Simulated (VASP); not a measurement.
# Ga20As20H3N in VASP: notebook, part 2 of 2

VASP 6.6.1.

### Step 4. Single point, rev-vdW-DF2

File INCAR:

```
SYSTEM = Ga20As20H3N
PREC = Accurate ; ENCUT = 400
EDIFF = 1E-7 ; ISMEAR = 0
SIGMA = 0.03 ; LREAL = Auto
LASPH = .TRUE. ; NELM = 60
ALGO = Fast ; ISIF = 2
LWAVE = .FALSE. ; LCHARG = .FALSE.
GGA = MK ; LUSE_VDW = .TRUE.
AGGAC = 0.0 ; PARAM1 = 0.1234
PARAM2 = 0.711357 ; ZAB_VDW = -1.8867
NBANDS = 212 ; ISYM = 0
```

File KPOINTS:

```
regular mesh
0
G
  3 2 1
  0 0 0
```

File POSCAR:

```
Ga20As20H3N
1.0
    7.9945492681      0.0000000000      0.0000000000
    0.0000000000     11.3060000000      0.0000000000
    0.0000000000      0.0000000000     23.4945492681
Ga As N H
20 20 1 3
Direct
    0.0000000000      0.0000000000      0.1064000000
    0.7496000000      0.2236000000      0.1988000000
    0.2508000000      0.2225000000      0.1992000000
    0.5000000000      0.0000000000      0.1064000000
    0.5004000000      0.9716000000      0.2745000000
    0.2554000000      0.2204000000      0.3718000000
    0.7437000000      0.2175000000      0.3701000000
    0.0001000000      0.9717000000      0.2747000000
    0.9995000000      0.0062000000      0.4304000000
    0.5012000000      0.0071000000      0.4312000000
    0.0000000000      0.5000000000      0.1064000000
    0.7502000000      0.7228000000      0.1993000000
    0.2496000000      0.7229000000      0.1986000000
    0.5000000000      0.5000000000      0.1064000000
    0.5009000000      0.4693000000      0.2761000000
    0.2510000000      0.7244000000      0.3660000000
    0.7495000000      0.7132000000      0.3723000000
    0.9991000000      0.4708000000      0.2750000000
    0.9791000000      0.4996000000      0.4317000000
    0.5261000000      0.4677000000      0.4545000000
    0.0006000000      0.3489000000      0.1872000000
    0.4997000000      0.3497000000      0.1873000000
    0.7500000000      0.1250000000      0.1064000000
    0.2500000000      0.1250000000      0.1064000000
    0.5011000000      0.3505000000      0.3643000000
    0.9977000000      0.3418000000      0.3617000000
    0.2503000000      0.0977000000      0.2837000000
    0.7499000000      0.0969000000      0.2824000000
    0.7511000000      0.1111000000      0.4631000000
    0.2497000000      0.1093000000      0.4633000000
    0.9999000000      0.8492000000      0.1870000000
    0.4999000000      0.8488000000      0.1870000000
    0.7500000000      0.6250000000      0.1064000000
    0.2500000000      0.6250000000      0.1064000000
    0.5044000000      0.8454000000      0.3621000000
    0.9965000000      0.8443000000      0.3617000000
    0.2506000000      0.5956000000      0.2818000000
    0.7495000000      0.5963000000      0.2832000000
    0.7503000000      0.6151000000      0.4667000000
    0.2562000000      0.5855000000      0.4471000000
    0.4974000000      0.3748000000      0.5201000000
    0.4123000000      0.3079000000      0.5148000000
    0.6063000000      0.3359000000      0.5332000000
    0.2303000000      0.6662000000      0.4983000000
```

Potentials or basis: VASP PAW PBE potentials, release 64 (Ga_d, As, N, H).

Started as:

```sh
> cat potpaw_PBE.64/Ga_d/POTCAR potpaw_PBE.64/As/POTCAR potpaw_PBE.64/N/POTCAR potpaw_PBE.64/H/POTCAR > POTCAR
> mpirun -np 8 vasp_std > vasp.out
```

OUTCAR:

```text
SYSTEM = Ga20As20H3N
   PREC = Accurate
   ENCUT = 400
   EDIFF = 1E-7
   ISMEAR = 0
   LREAL = Auto
   LASPH = .TRUE.
   NELM = 60
   ISIF = 2
   GGA = MK
   ISYM = 0

 ion  position               nearest neighbor table
   1  0.000  0.000  0.106-  23 2.45  24 2.45  31 2.55
   2  0.750  0.224  0.199-  28 2.43  23 2.44  22 2.47  21 2.47
   3  0.251  0.222  0.199-  27 2.44  24 2.44  22 2.47  21 2.47
   4  0.500  0.000  0.106-  23 2.45  24 2.45  32 2.55
   5  0.500  0.972  0.275-  28 2.45  27 2.47  32 2.48  35 2.50
   6  0.255  0.220  0.372-  25 2.46  26 2.49  30 2.49  27 2.49
   7  0.744  0.218  0.370-  25 2.46  28 2.47  26 2.48  29 2.49
   8  0.000  0.972  0.275-  28 2.46  27 2.46  31 2.48  36 2.50
   9  0.999  0.006  0.430-  29 2.44  36 2.44  30 2.44
  10  0.501  0.007  0.431-  29 2.44  30 2.44  35 2.45
  11  0.000  0.500  0.106-  33 2.45  34 2.45  21 2.55
  12  0.750  0.723  0.199-  38 2.44  33 2.45  31 2.47  32 2.47
  13  0.250  0.723  0.199-  37 2.43  34 2.43  31 2.47  32 2.47
  14  0.500  0.500  0.106-  33 2.45  34 2.45  22 2.55
  15  0.501  0.469  0.276-  38 2.46  37 2.46  25 2.47  22 2.49
  16  0.251  0.724  0.366-  35 2.45  36 2.45  37 2.46  40 2.47
[... 251 lines left out ...]
      1     -16.9712      2.00000
      2     -16.3884      2.00000
      3     -16.3131      2.00000
      4     -16.2976      2.00000
      5     -16.2639      2.00000
      6     -16.2601      2.00000
[... 785 lines left out ...]
    195       1.2025      0.00000
    196       1.2284      0.00000
 [bands above 196 left out]

------------------------ aborting loop because EDIFF is reached ----------------------------------------

  FORCE on cell =-STRESS in cart. coord.  units (eV):
  Direction    XX          YY          ZZ          XY          YZ          ZX
  --------------------------------------------------------------------------------------
  -------------------------------------------------------------------------------------
  Total        2.0546484     -3.2567933      3.3717638      0.1398595      0.1245815      0.0638885
  in kB        1.5501653     -2.4571445      2.5438860      0.1055194      0.0939927      0.0482018
  external PRESSURE =       0.5456356 kB  Pullay stress =       0.0000000 kB

 VOLUME and BASIS-vectors are now :
 -----------------------------------------------------------------------------
  energy-cutoff  :      400.00
  volume of cell :     2123.59
      direct lattice vectors                 reciprocal lattice vectors
     7.994549268  0.000000000  0.000000000     0.125085226  0.000000000  0.000000000
     0.000000000 11.306000000  0.000000000     0.000000000  0.088448611  0.000000000
     0.000000000  0.000000000 23.494549268     0.000000000  0.000000000  0.042563064

 POSITION                                       TOTAL-FORCE (eV/Angst)
 -----------------------------------------------------------------------------------
      0.00000      0.00000      2.49982        -0.005197      0.367851      1.173156
      5.99271      2.52802      4.67072        -0.004131      0.006464     -0.002696
      2.00503      2.51558      4.68011         0.000224      0.002306     -0.006831
      3.99727      0.00000      2.49982         0.003564      0.371388      1.173550
      4.00047     10.98491      6.44925        -0.003099      0.003313      0.001286
      2.04181      2.49184      8.73527        -0.001099     -0.004103      0.007667
[... 36 lines left out ...]
      4.84710      3.79769     12.52729         0.152880     -0.043391      0.089192
      1.84114      7.53206     11.70733        -0.020364      0.112258      0.157620
 -----------------------------------------------------------------------------------
    total drift:                               -0.012685     -0.009873     -0.042097

  FREE ENERGIE OF THE ION-ELECTRON SYSTEM (eV)
  ---------------------------------------------------
  free  energy   TOTEN  =       -85.8182656972 eV

  energy  without entropy=      -85.8182656928  energy(sigma->0) =      -85.81826570

Total vdW correction in eV:     72.8942735
```

Run time: 16 min. Hardware: 8 MPI ranks of Intel Xeon Platinum 8488C (Sapphire Rapids), shared host; peak memory 0.97 GiB.

Results:

* Free energy: -85.8183 eV
* Largest force: 1.435 eV/Å
* Band gap on the k mesh: 0.22 eV, direct

Forces in eV/Å, atoms in the order of the input:
```
Ga  -0.005  0.368  1.173
Ga  -0.004  0.006 -0.003
Ga   0.000  0.002 -0.007
Ga   0.004  0.371  1.174
Ga  -0.003  0.003  0.001
Ga  -0.001 -0.004  0.008
Ga   0.004 -0.004  0.025
Ga   0.003  0.002  0.013
Ga   0.004 -0.014  0.059
Ga  -0.006 -0.011  0.069
Ga   0.009  0.366  1.183
Ga  -0.002  0.002 -0.021
Ga   0.001  0.004 -0.013
Ga  -0.007  0.354  1.198
Ga  -0.001 -0.008 -0.001
Ga   0.003  0.002  0.039
Ga   0.004 -0.003  0.028
Ga   0.001  0.002  0.004
Ga   0.004 -0.010  0.074
Ga  -0.006  0.014  0.076
As  -0.001 -0.015 -0.038
As   0.003 -0.015 -0.024
As  -0.001 -0.358 -1.329
As   0.004 -0.344 -1.294
As  -0.005  0.007  0.006
As  -0.005 -0.017  0.009
As  -0.001 -0.005  0.012
As   0.003 -0.005 -0.007
As   0.010  0.017  0.072
As  -0.012  0.012  0.074
As  -0.001 -0.018 -0.030
As   0.000 -0.015 -0.034
As   0.005 -0.333 -1.269
As  -0.005 -0.360 -1.389
As   0.005 -0.015  0.000
As  -0.010 -0.013 -0.003
As   0.000 -0.006  0.003
As  -0.002  0.001  0.009
As  -0.014  0.021  0.082
As   0.037 -0.116 -0.094
N   -0.016  0.149 -0.098
H   -0.128 -0.084  0.014
H    0.153 -0.043  0.089
H   -0.020  0.112  0.158
```

Caveat: the cutoff is under 1.25 times the usual one of these potentials, so pressure, stress and relaxed cells hold a basis-set (Pulay) error; the PAW data sets were made with another functional, which shifts forces and pressure a little.

### Step 5. Summary

| level | gap on the mesh (eV) | largest force (eV/Å) |
| --- | --- | --- |
| PBE+D3(BJ) | 0.29 | 1.43 |
| optB86b-vdW | 0.24 | 1.43 |
| rev-vdW-DF2 | 0.22 | 1.43 |

Alike in all rows: task single point; potentials or basis VASP PAW PBE potentials, release 64 (Ga_d, As, N, H); no spin polarisation; cell as given; k mesh 3 × 2 × 1; cutoff (eV) 400; smearing gaussian 0.03 eV.

On the cell as given the gap runs from 0.22 eV (rev-vdW-DF2) to 0.29 eV (PBE+D3(BJ)).

Caveats: the cutoff is under 1.25 times the usual one of these potentials, so pressure, stress and relaxed cells hold a basis-set (Pulay) error; the PAW data sets were made with another functional, which shifts forces and pressure a little (some runs).

Absolute energies hang on the potentials; compare differences alone.
